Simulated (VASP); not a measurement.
Level of theory: PBE GGA with D3 dispersion (Becke-Johnson damping), VASP's PBE PAW potentials (set 64) (plane waves; VASP).

VASP ran on this input.

### INCAR
```
ALGO=Normal
DIPOL=0.5 0.5 0.5
EDIFF=1E-5
EDIFFG=-0.03
ENCUT=450
GGA=PE
IBRION=2
IDIPOL=3
ISIF=2
ISMEAR=1
IVDW=12
LASPH=T
LCHARG=F
LDIPOL=T
LMAXMIX=6
LREAL=Auto
LWAVE=T
NELM=100
NELMIN=4
NSW=70
PREC=Normal
SIGMA=0.1
SYMPREC=1E-4
SYSTEM=Ir slab of C/Ir
```

### POSCAR
```
Ir slab of C/Ir
1
    7.3799990000     0.0000000000     0.0000000000
   -3.6900000000     6.3912670000     0.0000000000
    0.0000000000     0.0000000000    21.6510750000
Ir
28
Direct
  0.0000000000   0.0000000000   0.3464030000
  0.2380950000   0.0476190000   0.4488010000
  0.1904760000   0.2380950000   0.5511990000
  0.0000000000   0.0000000000   0.6535970000
  0.1428570000   0.4285710000   0.3464030000
  0.3809520000   0.4761900000   0.4488010000
  0.3333330000   0.6666670000   0.5511990000
  0.1428570000   0.4285710000   0.6535970000
  0.2857140000   0.8571430000   0.3464030000
  0.5238100000   0.9047620000   0.4488010000
  0.4761900000   0.0952380000   0.5511990000
  0.2857140000   0.8571430000   0.6535970000
  0.4285710000   0.2857140000   0.3464030000
  0.6666670000   0.3333330000   0.4488010000
  0.6190480000   0.5238100000   0.5511990000
  0.4285710000   0.2857140000   0.6535970000
  0.5714290000   0.7142860000   0.3464030000
  0.8095240000   0.7619050000   0.4488010000
  0.7619050000   0.9523810000   0.5511990000
  0.5714290000   0.7142860000   0.6535970000
  0.7142860000   0.1428570000   0.3464030000
  0.9523810000   0.1904760000   0.4488010000
  0.9047620000   0.3809520000   0.5511990000
  0.7142860000   0.1428570000   0.6535970000
  0.8571430000   0.5714290000   0.3464030000
  0.0952380000   0.6190480000   0.4488010000
  0.0476190000   0.8095240000   0.5511990000
  0.8571430000   0.5714290000   0.6535970000
```

**KPOINTS**
```
Regular mesh
0
gamma
 4 4 1
0 0 0
```

POTCAR, in this order: Ir (PBE.64 set). Program: vasp_std.

What VASP printed:

OUTCAR:
```
 ion  position               nearest neighbor table
   1  0.000  0.000  0.346-   2 2.74  18 2.74  22 2.74  13 2.79  17 2.79  21 2.79   9 2.79   5 2.79
                            25 2.79
   2  0.238  0.048  0.449-  11 2.74   1 2.74  27 2.74  13 2.74   3 2.74   9 2.74  18 2.79  22 2.79
                            26 2.79   6 2.79  14 2.79  10 2.79
   3  0.190  0.238  0.551-  22 2.74  16 2.74   6 2.74   4 2.74   2 2.74   8 2.74  19 2.79  23 2.79
                            11 2.79  27 2.79  15 2.79   7 2.79
   4  0.000  0.000  0.654-  19 2.74   3 2.74  27 2.74  20 2.79  16 2.79  24 2.79  12 2.79   8 2.79
                            28 2.79
   5  0.143  0.429  0.346-   6 2.74  22 2.74  26 2.74  21 2.79  13 2.79   1 2.79  25 2.79  17 2.79
                             9 2.79
   6  0.381  0.476  0.449-   5 2.74   3 2.74  13 2.74  15 2.74  17 2.74   7 2.74  22 2.79   2 2.79
                            26 2.79  10 2.79  18 2.79  14 2.79
   7  0.333  0.667  0.551-  26 2.74  12 2.74  10 2.74   8 2.74  20 2.74   6 2.74  27 2.79  11 2.79
                            23 2.79  19 2.79  15 2.79   3 2.79
   8  0.143  0.429  0.654-  23 2.74   3 2.74   7 2.74  24 2.79  16 2.79   4 2.79  28 2.79  20 2.79
                            12 2.79
   9  0.286  0.857  0.346-  26 2.74   2 2.74  10 2.74  25 2.79   1 2.79  13 2.79  21 2.79  17 2.79
                             5 2.79
  10  0.524  0.905  0.449-  19 2.74  21 2.74  17 2.74   7 2.74  11 2.74   9 2.74  22 2.79  18 2.79
                            14 2.79  26 2.79   6 2.79   2 2.79
  11  0.476  0.095  0.551-   2 2.74  12 2.74  16 2.74  14 2.74  10 2.74  24 2.74  27 2.79   3 2.79
                             7 2.79  23 2.79  15 2.79  19 2.79
  12  0.286  0.857  0.654-  27 2.74  11 2.74   7 2.74  28 2.79   4 2.79  16 2.79  24 2.79  20 2.79
                             8 2.79
  13  0.429  0.286  0.346-   2 2.74   6 2.74  14 2.74   1 2.79   5 2.79   9 2.79  17 2.79  25 2.79
                            21 2.79
  14  0.667  0.333  0.449-  23 2.74  21 2.74  11 2.74  25 2.74  13 2.74  15 2.74  22 2.79  10 2.79
                            26 2.79   2 2.79   6 2.79  18 2.79
  15  0.619  0.524  0.551-  28 2.74  18 2.74  20 2.74   6 2.74  16 2.74  14 2.74  27 2.79  19 2.79
                            23 2.79  11 2.79   3 2.79   7 2.79
  16  0.429  0.286  0.654-   3 2.74  11 2.74  15 2.74   4 2.79   8 2.79  12 2.79  20 2.79  28 2.79
                            24 2.79
  17  0.571  0.714  0.346-  18 2.74  10 2.74   6 2.74   1 2.79  25 2.79  21 2.79  13 2.79   5 2.79
                             9 2.79
  18  0.810  0.762  0.449-  27 2.74  17 2.74  15 2.74   1 2.74  19 2.74  25 2.74   2 2.79  26 2.79
                            10 2.79  22 2.79   6 2.79  14 2.79
  19  0.762  0.952  0.551-  10 2.74   4 2.74  22 2.74  20 2.74  18 2.74  24 2.74   3 2.79  27 2.79
                            23 2.79  15 2.79   7 2.79  11 2.79
  20  0.571  0.714  0.654-  19 2.74  15 2.74   7 2.74   4 2.79  28 2.79  24 2.79  16 2.79   8 2.79
...
```

File OSZICAR:
```
       N       E                     dE             d eps       ncg     rms          rms(c)
DAV:   1     0.231012277416E+04    0.23101E+04   -0.95414E+04  1208   0.130E+03
DAV:   2     0.108285383600E+02   -0.22993E+04   -0.21475E+04  1236   0.429E+02
DAV:   3    -0.227484488190E+03   -0.23831E+03   -0.21911E+03  1584   0.123E+02
DAV:   4    -0.248524012110E+03   -0.21040E+02   -0.19597E+02  1760   0.331E+01
DAV:   5    -0.249716828041E+03   -0.11928E+01   -0.11458E+01  1912   0.626E+00    0.606E+01
DAV:   6    -0.237412040273E+03    0.12305E+02   -0.43545E+01  1768   0.273E+01    0.319E+01
DAV:   7    -0.285808643986E+03   -0.48397E+02   -0.14978E+02  2200   0.732E+01    0.671E+01
DAV:   8    -0.237329820141E+03    0.48479E+02   -0.62369E+01  2289   0.421E+01    0.192E+01
DAV:   9    -0.233474709789E+03    0.38551E+01   -0.23509E+01  2040   0.228E+01    0.715E+00
DAV:  10    -0.233534348472E+03   -0.59639E-01   -0.28341E+00  1737   0.593E+00    0.356E+00
DAV:  11    -0.233406168476E+03    0.12818E+00   -0.33072E-01  1992   0.289E+00    0.128E+00
DAV:  12    -0.233408031583E+03   -0.18631E-02   -0.78125E-02  1472   0.822E-01    0.102E+00
DAV:  13    -0.233403832034E+03    0.41995E-02   -0.87072E-03  1672   0.341E-01    0.634E-01
DAV:  14    -0.233401638531E+03    0.21935E-02   -0.26221E-03  2008   0.302E-01    0.232E-01
DAV:  15    -0.233401609860E+03    0.28671E-04   -0.46092E-04  1536   0.723E-02    0.979E-02
DAV:  16    -0.233401630720E+03   -0.20860E-04   -0.58146E-05  1416   0.180E-02    0.362E-02
DAV:  17    -0.233401688760E+03   -0.58040E-04   -0.51645E-05  1312   0.208E-02    0.728E-03
DAV:  18    -0.233401712923E+03   -0.24163E-04   -0.90338E-06   808   0.854E-03    0.162E-02
DAV:  19    -0.233401734921E+03   -0.21998E-04   -0.73238E-06   834   0.628E-03    0.169E-02
DAV:  20    -0.233401758476E+03   -0.23555E-04   -0.25050E-06   723   0.547E-03    0.611E-03
DAV:  21    -0.233401781604E+03   -0.23128E-04   -0.24674E-06   729   0.538E-03    0.429E-03
DAV:  22    -0.233401795958E+03   -0.14354E-04   -0.10507E-06   675   0.374E-03    0.331E-03
DAV:  23    -0.233401808421E+03   -0.12463E-04   -0.48430E-07   667   0.159E-03    0.296E-03
DAV:  24    -0.233401820421E+03   -0.12000E-04   -0.43140E-07   675   0.144E-03    0.323E-03
DAV:  25    -0.233401822174E+03   -0.17532E-05   -0.16349E-07   667   0.101E-03
   1 F= -.24768283E+03 E0= -.24767741E+03  d E =-.247683E+03
       N       E                     dE             d eps       ncg     rms          rms(c)
DAV:   1    -0.233487423623E+03   -0.85603E-01   -0.74685E+01  1208   0.176E+01    0.165E+00
DAV:   2    -0.233702012307E+03   -0.21459E+00   -0.15928E+00  1856   0.571E+00    0.328E+00
DAV:   3    -0.233597845140E+03    0.10417E+00   -0.28484E-01  2034   0.357E+00    0.140E+00
DAV:   4    -0.233593978584E+03    0.38666E-02   -0.19787E-02  1482   0.497E-01    0.122E+00
DAV:   5    -0.233588545828E+03    0.54328E-02   -0.24290E-02  1953   0.734E-01    0.647E-01
DAV:   6    -0.233583850888E+03    0.46949E-02   -0.18865E-02  1912   0.733E-01    0.209E-01
DAV:   7    -0.233583919602E+03   -0.68714E-04   -0.14656E-03  1577   0.171E-01    0.128E-01
DAV:   8    -0.233583808052E+03    0.11155E-03   -0.46849E-04  1848   0.103E-01    0.399E-02
DAV:   9    -0.233583809281E+03   -0.12293E-05   -0.18660E-05   841   0.168E-02
   2 F= -.24794953E+03 E0= -.24794239E+03  d E =-.266700E+00
       N       E                     dE             d eps       ncg     rms          rms(c)
DAV:   1    -0.233499583216E+03    0.84225E-01   -0.67040E+01  1208   0.167E+01    0.160E+00
DAV:   2    -0.233689597319E+03   -0.19001E+00   -0.14603E+00  1841   0.551E+00    0.301E+00
DAV:   3    -0.233597560129E+03    0.92037E-01   -0.26281E-01  2048   0.339E+00    0.137E+00
DAV:   4    -0.233595257719E+03    0.23024E-02   -0.18062E-02  1482   0.448E-01    0.125E+00
DAV:   5    -0.233590995989E+03    0.42617E-02   -0.17400E-02  2016   0.694E-01    0.690E-01
DAV:   6    -0.233585739223E+03    0.52568E-02   -0.20483E-02  1864   0.657E-01    0.230E-01
DAV:   7    -0.233585868548E+03   -0.12932E-03   -0.14889E-03  1490   0.166E-01    0.156E-01
DAV:   8    -0.233585775419E+03    0.93129E-04   -0.55262E-04  1936   0.131E-01    0.507E-02
DAV:   9    -0.233585775284E+03    0.13484E-06   -0.26481E-05   907   0.198E-02
   3 F= -.24803226E+03 E0= -.24802708E+03  d E =-.349428E+00
       N       E                     dE             d eps       ncg     rms          rms(c)
DAV:   1    -0.233512451063E+03    0.73324E-01   -0.65695E+01  1208   0.171E+01    0.113E+00
DAV:   2    -0.233614326358E+03   -0.10188E+00   -0.10235E+00  1748   0.354E+00    0.165E+00
DAV:   3    -0.233609393403E+03    0.49330E-02   -0.18013E-02  1832   0.508E-01    0.125E+00
DAV:   4    -0.233612446141E+03   -0.30527E-02   -0.20427E-02  2216   0.815E-01    0.158E+00
DAV:   5    -0.233599316785E+03    0.13129E-01   -0.31636E-02  2049   0.944E-01    0.209E-01
DAV:   6    -0.233599279288E+03    0.37496E-04   -0.65063E-03  1698   0.391E-01    0.174E-01
DAV:   7    -0.233599244245E+03    0.35043E-04   -0.40036E-04  1578   0.814E-02    0.887E-02
DAV:   8    -0.233599136805E+03    0.10744E-03   -0.28515E-04  1960   0.796E-02    0.850E-03
DAV:   9    -0.233599142213E+03   -0.54084E-05   -0.27041E-05   892   0.195E-02
   4 F= -.24812784E+03 E0= -.24811655E+03  d E =-.955736E-01
```

File OUTCAR:
```
------------------------ aborting loop because EDIFF is reached ----------------------------------------
 Edisp (eV)  -14.52869
  FORCE on cell =-STRESS in cart. coord.  units (eV):
  Direction    XX          YY          ZZ          XY          YZ          ZX
  --------------------------------------------------------------------------------------
  Total     -69.15156   -69.15157     0.23659     0.00001    -0.00000     0.00000
  in kB    -108.49003  -108.49004     0.37118     0.00001    -0.00000     0.00000
  external pressure =      -72.20 kB  Pullay stress =        0.00 kB
  volume of cell :     1021.23
      direct lattice vectors                 reciprocal lattice vectors
     7.379999000  0.000000000  0.000000000     0.135501373  0.078231760  0.000000000
    -3.690000000  6.391267000  0.000000000     0.000000000  0.156463499  0.000000000
     0.000000000  0.000000000 21.651075000     0.000000000  0.000000000  0.046187083
 POSITION                                       TOTAL-FORCE (eV/Angst)
 -----------------------------------------------------------------------------------
      3.69000      6.39127      7.58717         0.000000      0.000000     -0.009994
      1.58143      0.30435      9.74253         0.000000     -0.000000      0.012964
      0.52714      1.52173     11.90854         0.000000      0.000000     -0.012964
      7.38000      0.00000     14.06390         0.000000     -0.000000      0.009994
     -0.52714      2.73911      7.58717         0.000000      0.000000     -0.009994
      1.05428      3.04346      9.74253         0.000000      0.000000      0.012964
     -0.00000      4.26085     11.90854        -0.000000     -0.000000     -0.012964
     -0.52714      2.73911     14.06390        -0.000000     -0.000000      0.009994
     -1.05429      5.47823      7.58717         0.000000      0.000000     -0.009994
      0.52715      5.78258      9.74253         0.000000      0.000000      0.012964
      3.16285      0.60869     11.90854        -0.000000     -0.000000     -0.012964
     -1.05429      5.47823     14.06390        -0.000000     -0.000000      0.009994
      2.10857      1.82607      7.58717         0.000000      0.000000     -0.009994
      3.69000      2.13042      9.74253         0.000000      0.000000      0.012964
      2.63571      3.34781     11.90854        -0.000000     -0.000000     -0.012964
      2.10857      1.82607     14.06390        -0.000000     -0.000000      0.009994
      1.58143      4.56519      7.58717         0.000000      0.000000     -0.009994
      3.16286      4.86954      9.74253         0.000000      0.000000      0.012964
      2.10857      6.08692     11.90854        -0.000000     -0.000000     -0.012964
      1.58143      4.56519     14.06390        -0.000000     -0.000000      0.009994
      4.74429      0.91304      7.58717        -0.000000      0.000000     -0.009994
      6.32571      1.21738      9.74253        -0.000000      0.000000      0.012964
      5.27143      2.43477     11.90854         0.000000     -0.000000     -0.012964
      4.74429      0.91304     14.06390         0.000000     -0.000000      0.009994
      4.21714      3.65216      7.58717        -0.000000      0.000000     -0.009994
     -1.58143      3.95650      9.74253         0.000000      0.000000      0.012964
     -2.63572      5.17388     11.90854         0.000000      0.000000     -0.012964
      4.21714      3.65216     14.06390        -0.000000     -0.000000      0.009994
 -----------------------------------------------------------------------------------
    total drift:                               -0.000000      0.000000     -0.000000
  FREE ENERGIE OF THE ION-ELECTRON SYSTEM (eV)
  ---------------------------------------------------
  free  energy   TOTEN  =      -248.1278350721 eV

  energy  without entropy=     -248.0939680424  energy(sigma->0) =     -248.11654606

 reached required accuracy - stopping structural energy minimisation
```
(Selected blocks of OUTCAR.)

File CONTCAR:
```
Ir slab of C/Ir
   1.00000000000000
     7.3799989999999998    0.0000000000000000    0.0000000000000000
    -3.6899999999999999    6.3912670000000000    0.0000000000000000
     0.0000000000000000    0.0000000000000000   21.6510749999999987
  Ir
    28
Direct
     1.0000000000000000    1.0000000000000000    0.3504294212231703
     0.2380950000000013    0.0476189999999974    0.4499791409654479
     0.1904759999999968    0.2380950000000013    0.5500208590345520
     1.0000000000000000    0.0000000000000000    0.6495705787768298
     0.1428569999999993    0.4285709999999980    0.3504294212231703
     0.3809520000000006    0.4761900000000026    0.4499791409654479
     0.3333330000000032    0.6666669999999968    0.5500208590345520
     0.1428569999999993    0.4285709999999980    0.6495705787768298
     0.2857139999999987    0.8571430000000007    0.3504294212231703
     0.5238099999999974    0.9047619999999981    0.4499791409654479
     0.4761900000000026    0.0952380000000019    0.5500208590345520
     0.2857139999999987    0.8571430000000007    0.6495705787768298
     0.4285709999999980    0.2857139999999987    0.3504294212231703
     0.6666669999999968    0.3333330000000032    0.4499791409654479
     0.6190479999999994    0.5238099999999974    0.5500208590345520
     0.4285709999999980    0.2857139999999987    0.6495705787768298
     0.5714290000000020    0.7142860000000013    0.3504294212231703
     0.8095240000000032    0.7619049999999987    0.4499791409654479
     0.7619049999999987    0.9523810000000026    0.5500208590345520
     0.5714290000000020    0.7142860000000013    0.6495705787768298
     0.7142860000000013    0.1428569999999993    0.3504294212231703
     0.9523810000000026    0.1904759999999968    0.4499791409654479
     0.9047619999999981    0.3809520000000006    0.5500208590345520
     0.7142860000000013    0.1428569999999993    0.6495705787768298
     0.8571430000000007    0.5714290000000020    0.3504294212231703
     0.0952380000000019    0.6190479999999994    0.4499791409654479
     0.0476189999999974    0.8095240000000032    0.5500208590345520
     0.8571430000000007    0.5714290000000020    0.6495705787768298
```

The cell is a thin slab with vacuum, built from Ir (fcc) and stretched in plane to match graphite for a C/Ir contact. The cell was held fixed, so the slab stays under strong in-plane tension, and its energy and layer spacings aren't those of an unstrained Ir surface.
